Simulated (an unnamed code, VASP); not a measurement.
## Ta2GaCS2N (Ta2CS2 MXene under honeycomb GaN, AB): VASP beside the unnamed code

One calculation is typed for both programs; each brings its own data sets. How far apart do they land? Of the first pair: The structure shown is the start of the unnamed-code relaxation below; VASP solves that cell, so the two are compared at the walk's first step.

Method: plane waves, with VASP 6.6.1 beside it; PBE with D4, in the unnamed code.

## (1) The starting structure

The cell holds 7 atoms: 2 S, 2 Ta, 1 C, 1 N and 1 Ga. Cell: a = 3.218 Å, b = 3.218 Å, c = 49.416 Å, α = 90.0°, β = 90.0°, γ = 120.0°. Vacuum lies along c.

## (2) the unnamed code: relaxation, PBE with D4

The unnamed code runs on its default PAW (the set named soft_2) files.

The two programs are compared at the cell with which this relaxation starts, whose forces are those of its first step.

Input file input.yaml:

```yaml
crystal:
  lattice:
    - [3.21804, 0.0, 0.0]
    - [-1.60902, 2.7869043904, 0.0]
    - [0.0, 0.0, 49.416398078]
  atoms:
    - { symbol: S, position: [0.3333333333, 0.6666666667, 0.4067475733] }
    - { symbol: Ta, position: [0.6666666667, 0.3333333333, 0.4428747272] }
    - { symbol: C, position: [0.0, 0.0, 0.4686338936] }
    - { symbol: Ta, position: [0.3333333333, 0.6666666667, 0.4943930599] }
    - { symbol: S, position: [0.6666666667, 0.3333333333, 0.5305202139] }
    - { symbol: "N", position: [0.0, 0.0, 0.5932524267] }
    - { symbol: Ga, position: [0.6666666667, 0.3333333333, 0.5932524267] }
  periodic: [true, true, false]
kpoints:
  mp_grid: { grid: [12, 12, 1] }
hamiltonian:
  xc: pbe
  dispersion: d4
scf:
  occupations: { method: fermi_dirac, width: 0.05 }
  convergence: { dr2_threshold: 1.0e-09 }
relax:
  f_tol: 0.004
  max_steps: 90
  cell: {}
output:
  write_potential: true
  write_density: true
  volumetric_format: npy
```

Started as:

```bash
$ dft run input.yaml --threads 2 --pin off --max-ram 3072MiB --backend cpu --events-out ev --progress --plain --runs-dir out
```

Numbers of over 12 decimals in the logs are rounded to 6 here.

Log:

```text
Warning: relax.cell: scf.convergence.dr2_threshold = 1e-9 eV is looser than the 1.89563215276e-10 eV advised for a relaxation that steers and ends on the stress (1e-10 eV for each atom of the cell: 7, times the square of relax.cell.stress_2d_tol = 0.05 N/m over 19.2 Å (the atoms' height at the walk's start and 5 Å past either face), 2.602e-2 GPa, over a crystal's default 0.05). What an SCF threshold leaves in a stress goes as its square root, and in the free energy as the threshold itself, and one threshold admits the most on a small cell: [figures from the program's tests cut] Set scf.convergence.dr2_threshold to 1.89563215276e-10 eV or tighter. [rest of the remark cut]
Engine: dft, x86_64-unknown-linux-gnu
Pseudopotentials: kind: paw
Pseudopotential: S, paw, valence charge 6, recommended cutoff 420 eV (normal), S.paw
Pseudopotential: Ta, paw, valence charge 13, recommended cutoff 420 eV (normal), Ta.paw
Pseudopotential: C, paw, valence charge 4, recommended cutoff 420 eV (normal), C.paw
Pseudopotential: N, paw, valence charge 5, recommended cutoff 420 eV (normal), N.paw
Pseudopotential: Ga, paw, valence charge 13, recommended cutoff 420 eV (normal), Ga.paw
Functional definition: PBE
  parameter kappa = 0.804
  parameter beta = 0.066725
  exchange = pbe_x(kappa = kappa, mu = beta*pi^2/3)
  correlation = pbe_c(beta = beta)
Crystal: 7 atoms, lattice volume = 443.185 Å³
Basis set: ecut = 420 eV, 8817 PW (Γ), exchange–correlation on 48×48×720 points (8 copies of the dense FFT grid, shifted against one another)
Bands: 37, of which v1, the nominal top of the filled ones, is band 30 counted from 1 (29 counted from 0)
Symmetry: 6 space group operations
Space group: P3m1 (ITA 156), of the structure as read, at distance tolerance 7.6e-5 Å
k-points: 19 of 144 (time reversal used)
Non-local potential: S, projectors of the file, l = 0: 2, l = 1: 2, l = 2: 2
Non-local potential: Ta, projectors of the file, l = 0: 3, l = 1: 2, l = 2: 2, l = 3: 1
Non-local potential: C, projectors of the file, l = 0: 2, l = 1: 2, l = 2: 1
Non-local potential: N, projectors of the file, l = 0: 2, l = 1: 2, l = 2: 1
Non-local potential: Ga, projectors of the file, l = 0: 2, l = 1: 2, l = 2: 3, l = 3: 1
PAW form: soft (Blöchl's): semilocal exchange-correlation on the pseudo side does not see the compensation charge
PAW one-centre angular grid: S, 110 points (default); XC on 64 Gauss nodes
PAW one-centre angular grid: Ta, 590 points (default); XC on 64 Gauss nodes
PAW one-centre angular grid: C, 110 points (default); XC on 64 Gauss nodes
PAW one-centre angular grid: N, 110 points (default); XC on 64 Gauss nodes
PAW one-centre angular grid: Ga, 590 points (default); XC on 64 Gauss nodes
Initial density: superposition of atomic densities (neutral atoms: chi_scale 0, normalization atom), corrected by the library's trained network
Initial wavefunctions: pseudopotential atomic-orbital guess
Functional: x = pbe(κ = 0.804, μ = 0.219515), c = pbe(β = 0.066725)
SCF iter   1: F=—  HF=-26092.928598 eV  |F-HF|=—  |Δ(HF+E_count)|=         —  Δρ=2.25e-3  dr2=1.32e-1  ethr=1.77e-3  ⟨swp⟩=13.9  Hψ=5219  notcnv=0  defer=4
preconditioner: auto → LDOS  [metal: Δε(μ)=0.052 eV  Ē_g=10.168 eV  σ=0.050 eV  W_gap=0.25  n_scr=30 (ndim 8)  ℏωp=11.7 eV  f_vac=0.736  D(μ)=1.99/eV (n_scr^D=14)  β→1.0]
SCF iter   2: F=—  HF=-26092.920521 eV  |F-HF|=—  |Δ(HF+E_count)|=   8.08e-3  Δρ=1.73e-3  dr2=4.95e-2  ethr=2.20e-4  ⟨swp⟩=4.7  Hψ=1856  notcnv=0  defer=22
SCF iter   3: F=—  HF=-26092.912091 eV  |F-HF|=—  |Δ(HF+E_count)|=   8.43e-3  Δρ=6.51e-4  dr2=8.60e-3  ethr=8.25e-5  ⟨swp⟩=3.3  Hψ=1473  notcnv=0  defer=22
SCF iter   4: F=—  HF=-26092.910799 eV  |F-HF|=—  |Δ(HF+E_count)|=   1.29e-3  Δρ=1.33e-4  dr2=6.48e-4  ethr=1.43e-5  ⟨swp⟩=3.0  Hψ=1371  notcnv=0  defer=22
SCF iter   5: F=—  HF=-26092.910850 eV  |F-HF|=—  |Δ(HF+E_count)|=   5.10e-5  Δρ=4.54e-5  dr2=4.09e-5  ethr=1.08e-6  ⟨swp⟩=3.1  Hψ=1344  notcnv=0  defer=22
SCF iter   6: F=—  HF=-26092.910861 eV  |F-HF|=—  |Δ(HF+E_count)|=   1.08e-5  Δρ=1.37e-5  dr2=3.03e-6  ethr=6.82e-8  ⟨swp⟩=3.3  Hψ=1560  notcnv=0  defer=22
SCF iter   7: F=—  HF=-26092.910739 eV  |F-HF|=—  |Δ(HF+E_count)|=   1.22e-4  Δρ=6.14e-6  dr2=4.45e-7  ethr=5.04e-9  ⟨swp⟩=3.4  Hψ=1563  notcnv=0  defer=21
SCF iter   8: F=—  HF=-26092.910739 eV  |F-HF|=—  |Δ(HF+E_count)|=   2.49e-7  Δρ=1.75e-6  dr2=3.26e-8  ethr=7.42e-10  ⟨swp⟩=3.1  Hψ=1481  notcnv=0  defer=21
[...]
SCF iter   6: F=-26093.378129 eV  HF=-26093.378129 eV  |F-HF|=1.95e-9  |Δ(HF+E_count)|=   4.03e-8  Δρ=1.58e-7  dr2=3.20e-10  ethr=1.67e-12  ⟨swp⟩=13.0  Hψ=6288  notcnv=0
SCF 7 converged in 6 iterations: F = -26093.378129 eV  dr2 = 3.20e-10
relax step   7: F+E_penalty+E_count = -26093.37812904 eV  Δ(F+E_penalty+E_count) = +1.448e-5 eV  max|allowed force component| = 2.192e-4 eV/Å  Δτ_max = 0.0011 Å  P = -0.001 N/m  Ω = 450.208 Å³  energy of the carried Pulay correction = -1.762e-3 eV  fix = [c, alpha, beta]  reactions: c -0.000 N/m  (6 SCF iters, accepted)
Initial wavefunctions: pseudopotential atomic-orbital guess (no wavefunctions were taken with the density)
iter 1 solved again at ethr=1.13e-7 eV; its pass at ethr=3.10e-3 eV (dr2=6.80e-5 eV) is discarded
SCF iter   1: F=—  HF=-26093.376656 eV  |F-HF|=—  |Δ(HF+E_count)|=         —  Δρ=1.03e-4  dr2=1.52e-6  ethr=1.13e-7  ⟨swp⟩=6.7  Hψ=9060  notcnv=0
preconditioner: auto → LDOS  [metal: Δε(μ)=0.026 eV  Ē_g=10.347 eV  σ=0.050 eV  W_gap=0.13  n_scr=30 (ndim 8)  ℏωp=11.6 eV  f_vac=0.749  D(μ)=2.07/eV (n_scr^D=14)  β→1.0]
SCF iter   2: F=—  HF=-26093.380049 eV  |F-HF|=—  |Δ(HF+E_count)|=   3.39e-3  Δρ=9.53e-6  dr2=4.06e-7  ethr=2.53e-9  ⟨swp⟩=4.8  Hψ=2008  notcnv=0
SCF iter   3: F=—  HF=-26093.380037 eV  |F-HF|=—  |Δ(HF+E_count)|=   1.22e-5  Δρ=6.31e-6  dr2=1.65e-7  ethr=6.77e-10  ⟨swp⟩=3.2  Hψ=1563  notcnv=0
SCF iter   4: F=—  HF=-26093.380047 eV  |F-HF|=—  |Δ(HF+E_count)|=   1.08e-5  Δρ=1.73e-6  dr2=1.43e-8  ethr=2.75e-10  ⟨swp⟩=3.0  Hψ=1362  notcnv=0
SCF iter   5: F=-26093.380049 eV  HF=-26093.380049 eV  |F-HF|=2.10e-7  |Δ(HF+E_count)|=   1.27e-6  Δρ=4.44e-7  dr2=7.35e-10  ethr=1.67e-12  ⟨swp⟩=18.3  Hψ=8343  notcnv=0
SCF 8 converged in 5 iterations: F = -26093.380049 eV  dr2 = 7.35e-10
relax step   8: F+E_penalty+E_count = -26093.38004884 eV  Δ(F+E_penalty+E_count) = -1.920e-3 eV  max|allowed force component| = 2.808e-4 eV/Å  Δτ_max = 0.0000 Å  P = +0.036 N/m  Ω = 450.208 Å³  fix = [c, alpha, beta]  reactions: c +0.000 N/m  stress off target by 3.57e-2 N/m on what of the cell is left free  SCF on the basis re-selected at this cell (its energy is not comparable with the rows above)  (5 SCF iters)
basis re-selected at this cell: Δ(F+E_penalty+E_count) = -1.920e-3 eV, ΔP = +0.037 N/m vs the last step (what re-selecting the basis moved, of the pressure what is left beyond the Pulay correction that the steps carried, after the strain that the cell walked since its last selection, with what the two solves' SCF thresholds leave and, on support functions, any second-order correction that the steps lacked; it is no m [...]
WARN: The output density's exchange-correlation potential varies sharply where the density is thin. Do not read a vacuum level from v_tot or v_xc, or from such a field of the output density. On a cell that repeats whose density bears no net charge and no dipole along the vacuum's axis use v_es (v_loc + v_h of the components); under efield.dipole_correction with no amplitude use v_es + v_field, which holds any externa [...]
SCF converged after 5 iterations
Free energy (F): -26093.380049 eV
Harris-Foulkes:  -26093.380049 eV  (|F-HF|=2.10e-7)
Internal energy: -26093.364205 eV  (E = F + TS)
E sigma→0 (E₀):  -26093.372127 eV
Entropy (-TS):   -0.015844 eV (-2.263 meV/atom)
Fermi energy:    -5.283461 eV
--- Per-component energies (eV) ---
  E_band       = -1346.004675
  E_kinetic    = 1282.580199
  E_local      = -319761.498838  (includes V_loc(G=0)·N_el)
  E_nonlocal   = 585.812678
  E_hartree    = 159002.005350
  E_xc         = -809.738515
  E_vxc        = -778.813216  (∫ρ·V_xc dr)
  E_paw        = -20212.181389  (= ΣΔE_a)
  E_vpaw       = -678.095954  (= ΣTr[D̂ρ^β])
  E_aug_tail   = 0.000279  (compensation charges beyond the density's cutoff)
  E_ewald      = 153821.599903
  E_disp       = -1.943871  (pairwise vdW)
  E_smearing   = -0.015844  (= −TS)
  E_closure    = -0.000000  (closes the sum)
  Σ components = -26093.380049   (vs F -26093.380049, Δ=0.00e0)
--- Forces (eV/Å), atoms counted from 1 ---
  atom   1  S      0.00000000    -0.00000000     0.00013651
  atom   2  Ta     0.00000000    -0.00000000     0.00000317
  atom   3  C     -0.00000000    -0.00000000     0.00001006
  atom   4  Ta     0.00000000     0.00000000    -0.00008549
  atom   5  S      0.00000000     0.00000000     0.00013204
  atom   6  N      0.00000000     0.00000000     0.00007197
  atom   7  Ga     0.00000000    -0.00000000    -0.00028294
  max |Σ_I F_I| component: 1.47e-5 eV/Å
--- 2D stress c σ (N/m, compression-positive) ---
        0.035738       0.000000      -0.000000
        0.000000       0.035738      -0.000000
       -0.000000      -0.000000       0.000000
  P = ½ c Tr σ = 0.0357 N/m
--- Band table (eV; the first three rows and the last of 19) ---
  k-point 0: bands = [... 26 lower, -6.0010, -5.8850, -5.8850, -5.5576, -5.5576, -5.4996, -3.4882, -3.4882, ... 3 higher]
  k-point 1: bands = [... 26 lower, -6.5057, -6.4129, -6.0146, -5.8295, -5.1399, -4.9506, -3.5282, -3.3096, ... 3 higher]
  k-point 2: bands = [... 26 lower, -6.9197, -6.7809, -6.3615, -6.3499, -4.7890, -4.4929, -3.4788, -2.8416, ... 3 higher]
  k-point 18: bands = [... 26 lower, -9.0218, -8.8173, -5.6129, -4.4746, -4.3844, -4.3627, -2.3734, -2.2442, ... 3 higher]
  the weakly bound empty levels are not read free of the cell's end (no_gap_told)
--- Relaxed structure (7 steps of the walk, 7 accepted, 1 SCFs on fresh bases) ---
  F+E_penalty+E_count = -26093.38004884 eV   max|allowed force component| = 2.808e-4 eV/Å   (the final SCF, on the basis selected at the relaxed cell)
  cell:  # Å, volume = 450.2082 Å³
    - [3.243440, 0, 0]
    - [-1.621720, 2.808901, 0]
    - [0, 0, 49.416398078]
  atoms:
    - { symbol: S, position: [0.333333, 0.666667, 0.413708] }
    - { symbol: Ta, position: [0.666667, 0.333333, 0.446770] }
    - { symbol: C, position: [1.7212442508710893e-17, 7.401486830888148e-17, 0.470820] }
    - { symbol: Ta, position: [0.333333, 0.666667, 0.494918] }
    - { symbol: S, position: [0.666667, 0.333333, 0.527888] }
    - { symbol: N, position: [9.133189337232402e-18, 7.401486830888225e-17, 0.588330] }
    - { symbol: Ga, position: [0.666667, 0.333333, 0.587239] }
```

Wall time 2.7 min (2 threads of AMD EPYC 7B13 (Zen 3), shared host); peak memory 0.87 GiB.

The column dr2 measures how far the density is from self-consistency, as an energy; F and HF (Harris–Foulkes) agree once it is small.

(Continued in part 2 of 2.)

[Lines on the potential files, build, host, timing and source positions are cut from VASP's logs without a mark.]

[Logs are printed without paths, hosts, clocks, repeated set-up lines and the standing remarks that a program may print on its own settings, such as how far it seeks lower states.]

[Hosts, paths, dates, database ids (printed as entryN), source tags and the programs' standing remarks are cut or masked in the printed files.]

[VASP runs that did not converge can be left out without a line of their own.]
